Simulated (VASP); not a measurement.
# SF₄, excited state by fixed occupations: which settings are enough?

SF₄, molecule in box, 5 atoms in the cell. PBE, excited states by fixed occupations; PAW potentials F, S (PBE set). VASP 6.6.1.

Wanted: vertical excitation within 0.03 eV; triplet within 0.03 eV.

Electron moved: highest filled to lowest empty level.

POSCAR of the starting run:
```
SF4
1.0
   10.9770000000      0.0000000000      0.0000000000
    0.0000000000      9.8870000000      0.0000000000
    0.0000000000      0.0000000000     10.6310000000
F S
4 1
Direct
    0.4444738000      0.4434284800      0.5955225300
    0.6355950700      0.4197600800      0.5314269600
    0.3644049300      0.4586713400      0.4044774700
    0.5320949700      0.5802399200      0.4322359200
    0.5014302900      0.4303400600      0.4623459700
```

The series start from Algorithm at fixed occupations: Damped, LDIAG false; Cutoff (eV): 430; SCF threshold (eV): 1e-5; Vacuum (Å): 8. Each series keeps the choices made before it, and each single choice may use up half of a tolerance. Times cover all steps of a run.

## Algorithm at fixed occupations

| Algorithm at fixed occupations | Vertical excitation (eV) | Triplet (eV) | Time (s) |
|---|---|---|---|
| Damped, LDIAG false | 5.272 | 4.705 | 84 |
| All, LDIAG false | 5.272 | 4.705 | 92 |
| VeryFast, LDIAG false | 5.272 | 4.705 | 107 |
| Normal | 5.272 | 4.705 | 96 |

## Cutoff (eV)

| Cutoff (eV) | Vertical excitation (eV) | Triplet (eV) | Time (s) |
|---|---|---|---|
| 300 | 5.354 | 4.772 | 44 |
| 360 | 5.299 | 4.728 | 63 |
| 430 | 5.272 | 4.705 | 84 |
| 520 | 5.263 | 4.698 | 122 |
| 650 (reference) | 5.264 | 4.699 | 154 |

## SCF threshold (eV)

| SCF threshold (eV) | Vertical excitation (eV) | Triplet (eV) | Time (s) |
|---|---|---|---|
| 0.0001 | 5.271 | 4.705 | 60 |
| 1e-5 | 5.272 | 4.705 | 84 |
| 1e-6 (reference) | 5.272 | 4.705 | 86 |

## Vacuum (Å)

| Vacuum (Å) | Vertical excitation (eV) | Triplet (eV) |
|---|---|---|
| 6 | 5.281 | 4.712 |
| 8 | 5.271 | 4.705 |
| 10 | 5.271 | 4.705 |
| 12 (reference) | 5.270 | 4.705 |

## Question

The rows run from the loosest to the tightest (no order: algorithm at fixed occupations). For each series: choose the loosest value from which every tighter one stays within half of the tolerance; where there is no order, keep the first row unless others stay within half of the tolerance and take at least 30 % less time, and then take the fastest.

## Answer

- Algorithm at fixed occupations: Damped, LDIAG false
- Cutoff (eV): 430
- SCF threshold (eV): 0.0001
- Vacuum (Å): 6

## All choices together

| Input | Vertical excitation (eV) | Triplet (eV) |
|---|---|---|
| fixed occupations from random orbitals, ALGO = Normal, at the starting cutoff and vacuum (naive) | 5.272 | 4.705 |
| chosen settings | 5.281 | 4.712 |
| reference settings throughout | 5.263 | 4.698 |

The tolerance is met.

## The input

INCAR.step1:
```
  ALGO = Normal
  EDIFF = 1E-4
  ENCUT = 430
  GGA = PE
  ISMEAR = 0
  ISPIN = 2
  ISYM = 0
  LASPH = T
  LCHARG = F
  LMAXMIX = 4
  LORBIT = 11
  LREAL = F
  LWAVE = T
  MAGMOM = 5*0
  NBANDS = 25
  NELM = 200
  NUPDOWN = 0
  PREC = Accurate
  SIGMA = 0.01
```

INCAR.step2:
```
  ALGO = Damped
  EDIFF = 1E-4
  ENCUT = 430
  FERDO = 16*1 1*0 1*1 10*0
  FERWE = 17*1 11*0
  GGA = PE
  ISMEAR = -2
  ISPIN = 2
  ISTART = 1
  ISYM = 0
  LASPH = T
  LCHARG = F
  LDIAG = F
  LMAXMIX = 4
  LORBIT = 11
  LREAL = F
  LWAVE = F
  MAGMOM = 5*0
  NBANDS = 28
  NELM = 300
  PREC = Accurate
  SIGMA = 0.01
  TIME = 0.4
```

INCAR.step3, as INCAR.step2 but for:
```
- FERDO = 16*1 1*0 1*1 10*0
- FERWE = 17*1 11*0
+ FERDO = 16*1 12*0
+ FERWE = 18*1 10*0
```

KPOINTS:
```
k-points
0
Gamma
  1 1 1
```

POSCAR:
```
SF4
1.0
    8.9770000000      0.0000000000      0.0000000000
    0.0000000000      7.8870000000      0.0000000000
    0.0000000000      0.0000000000      8.6310000000
F S
4 1
Direct
    0.4321027600      0.4290822500      0.6176572800
    0.6658051900      0.3994116600      0.5387093100
    0.3341948100      0.4481906100      0.3823427200
    0.5392456100      0.6005883400      0.4165334300
    0.5017489600      0.4126746600      0.4536206700
```

Commands (each step's output is kept before the next begins):
```
cat potpaw_PBE.64/F/POTCAR potpaw_PBE.64/S/POTCAR > POTCAR
cp INCAR.step1 INCAR
mpirun -np 4 vasp_gam > vasp.out
cp WAVECAR WAVECAR.0
cp INCAR.step2 INCAR
mpirun -np 4 vasp_gam > vasp.out
cp WAVECAR.0 WAVECAR
cp INCAR.step3 INCAR
mpirun -np 4 vasp_gam > vasp.out
```

The naive input happens to agree within the tolerance here, in 96 s.

Limits: The excited determinant mixes singlet and triplet.

The chosen input took VASP 6.6.1 30 s on 4 cores (AMD EPYC 7R13 (Zen 3)), a shared host.
